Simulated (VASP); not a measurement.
**A VASP 6.6.1 single-point calculation on YSb**

INCAR

```
SIGMA = 0.01
EDIFF = 1E-7
LREAL = .FALSE.
LWAVE = .FALSE.
ISMEAR = 0
IBRION = -1
ISIF = 2
ALGO = Conjugate
LCHARG = .FALSE.
ENCUT = 520
NELM = 64
LASPH = .TRUE.
PREC = Accurate
NSW = 0
GGA = CA
NBANDS = 15
```

KPOINTS

```
KPOINTS created by Atomic Simulation Environment
0
Gamma
6 6 6
0 0 0
```

POSCAR

```
Y  Sb
 1.0000000000000000
     0.0000000000000000    3.4682596681847486    3.4682596681847486
     3.4682596681847486    0.0000000000000000    3.4682596681847486
     3.4682596681847486    3.4682596681847486    0.0000000000000000
 Y   Sb
   1   1
Cartesian
  0.0000000000000000  0.0000000000000000  0.0000000000000000
  1.7341298340923743  1.7341298340923743  1.7341298340923743
```

The recommended LDA PAW datasets give the neutral cell 16 valence electrons.

Command

```
mpirun -np 1 vasp_std
```

OSZICAR

```
N       E                     dE             d eps       ncg     rms           ort
DAV:   1     0.562442361809E+02    0.56244E+02   -0.73490E+03   240   0.948E+02
DAV:   2    -0.100321903604E+02   -0.66276E+02   -0.61334E+02   240   0.177E+02
DAV:   3    -0.138822136134E+02   -0.38500E+01   -0.37922E+01   240   0.353E+01
DAV:   4    -0.140867738705E+02   -0.20456E+00   -0.20440E+00   240   0.765E+00
DAV:   5    -0.140893080517E+02   -0.25342E-02   -0.25326E-02   240   0.869E-01
SDA:   6    -0.111540076807E+02    0.29353E+01   -0.25326E-02   240   0.560E+01   0.000E+00
CGA:   7    -0.125727639122E+02   -0.14188E+01   -0.14353E+01   240   0.957E+00  -0.221E+00
CGA:   8    -0.127639040203E+02   -0.19114E+00   -0.19116E+00   240   0.238E+00  -0.580E-02
CGA:   9    -0.128188631665E+02   -0.54959E-01   -0.54982E-01   240   0.777E-01  -0.572E-03
CGA:  10    -0.128355753484E+02   -0.16712E-01   -0.16712E-01   240   0.166E-01   0.119E-04
CGA:  11    -0.128396516992E+02   -0.40764E-02   -0.40763E-02   240   0.537E-02   0.789E-06
CGA:  12    -0.128408698722E+02   -0.12182E-02   -0.12182E-02   240   0.138E-02  -0.101E-05
CGA:  13    -0.128412376273E+02   -0.36776E-03   -0.36777E-03   240   0.428E-03  -0.298E-06
CGA:  14    -0.128413646295E+02   -0.12700E-03   -0.12701E-03   240   0.129E-03  -0.104E-06
CGA:  15    -0.128414020630E+02   -0.37434E-04   -0.37435E-04   240   0.369E-04  -0.273E-07
CGA:  16    -0.128414135074E+02   -0.11444E-04   -0.11445E-04   240   0.954E-05  -0.563E-08
CGA:  17    -0.128414163514E+02   -0.28440E-05   -0.28441E-05   240   0.234E-05  -0.115E-08
CGA:  18    -0.128414170825E+02   -0.73106E-06   -0.73109E-06   240   0.549E-06  -0.298E-09
CGA:  19    -0.128414172578E+02   -0.17526E-06   -0.17527E-06   240   0.121E-06   0.306E-11
CGA:  20    -0.128414172987E+02   -0.40920E-07   -0.40929E-07   240   0.318E-07  -0.456E-10
   1 F= -.12841417E+02 E0= -.12841417E+02  d E =-.415671E-85
```

From OUTCAR

```
k-points           NKPTS =     16   k-points in BZ     NKDIM =     16   number of bands    NBANDS=     15

   NELECT =      16.0000    total number of electrons

   dimension x,y,z NGX =    36 NGY =   36 NGZ =   36
   dimension x,y,z NGXF=    72 NGYF=   72 NGZF=   72

  energy-cutoff  :      520.00
  volume of cell :       83.44
      direct lattice vectors                 reciprocal lattice vectors
     0.000000000  3.468259668  3.468259668    -0.144164523  0.144164523  0.144164523
     3.468259668  0.000000000  3.468259668     0.144164523 -0.144164523  0.144164523
     3.468259668  3.468259668  0.000000000     0.144164523  0.144164523 -0.144164523

 k-points in reciprocal lattice and weights: KPOINTS created by Atomic Simulation Env
   0.00000000  0.00000000  0.00000000       0.005
   0.16666667  0.00000000  0.00000000       0.037
   0.33333333  0.00000000  0.00000000       0.037
   0.50000000  0.00000000  0.00000000       0.019
   0.16666667  0.16666667  0.00000000       0.028
   0.33333333  0.16666667  0.00000000       0.111
   0.50000000  0.16666667  0.00000000       0.111
  -0.33333333  0.16666667  0.00000000       0.111
   ...

 E-fermi :   1.6563

 k-point     1 :       0.0000    0.0000    0.0000
  band No.  band energies     occupation
      1     -40.6527      2.00000
      2     -20.7355      2.00000
      3     -20.7355      2.00000
      4     -20.7355      2.00000
      5      -6.4530      2.00000
      6       0.9765      2.00000
      7       0.9765      2.00000
      8       0.9765      2.00000
      9       4.1686      0.00000
     10       4.1686      0.00000
     11       4.1700      0.00000
     12       7.6156      0.00000
     13       7.6403      0.00000
     14       7.6408      0.00000
     15       8.5654      0.00000

 k-point     2 :       0.1667    0.0000    0.0000
  band No.  band energies     occupation
      1     -40.6524      2.00000
      2     -20.7439      2.00000
      3     -20.7367      2.00000
      4     -20.7367      2.00000
      5      -6.3254      2.00000
      6       0.5463      2.00000
      7       1.0460      2.00000
      8       1.0460      2.00000
      9       4.0825      0.00000
     10       4.0825      0.00000
     11       4.9465      0.00000
     12       6.5028      0.00000
     13       7.3839      0.00000
     14       7.3840      0.00000
     15       8.1603      0.00000

 k-point     3 :       0.3333    0.0000    0.0000
  band No.  band energies     occupation
      1     -40.6518      2.00000
      2     -20.7607      2.00000
      3     -20.7392      2.00000
      4     -20.7392      2.00000
      5      -6.0536      2.00000
      6      -0.0067      2.00000
      7       1.1615      2.00000
      8       1.1615      2.00000
      9       4.1539      0.00000
     10       4.1539      0.00000
     11       4.8515      0.00000
     12       5.9666      0.00000
     13       6.4505      0.00000
     14       6.4505      0.00000
     15       8.5177      0.00000

 ...

  Total       -1.1854612     -1.1854612     -1.1854612      0.0000000      0.0000000      0.0000000
  in kB      -22.7631898    -22.7631898    -22.7631898      0.0000000      0.0000000      0.0000000
  external PRESSURE =     -22.7631898 kB  Pullay stress =       0.0000000 kB

 POSITION                                       TOTAL-FORCE (eV/Angst)
 -----------------------------------------------------------------------------------
      0.00000      0.00000      0.00000         0.000000      0.000000     -0.000000
      1.73413      1.73413      1.73413        -0.000000     -0.000000      0.000000
 -----------------------------------------------------------------------------------
    total drift:                                0.000000      0.000000      0.000000

  FREE ENERGIE OF THE ION-ELECTRON SYSTEM (eV)
  ---------------------------------------------------
  free  energy   TOTEN  =       -12.8414172987 eV

  energy  without entropy=      -12.8414172987  energy(sigma->0) =      -12.84141730
```

It converged. Results: gap between bands v and c on the k mesh 1.36 eV; least direct gap on the k mesh 1.36 eV; pressure -2.3 GPa. Band v is the last that the valence electrons fill when counted band by band, and c is the next.

On sound settings LDA gives a gap of 1.36 eV on its mesh and a pressure of -2.3 GPa for the intended cell.

The run took about 21 s on one core of a shared host (Intel Xeon Platinum 8488C) and held 0.21 GiB at most.
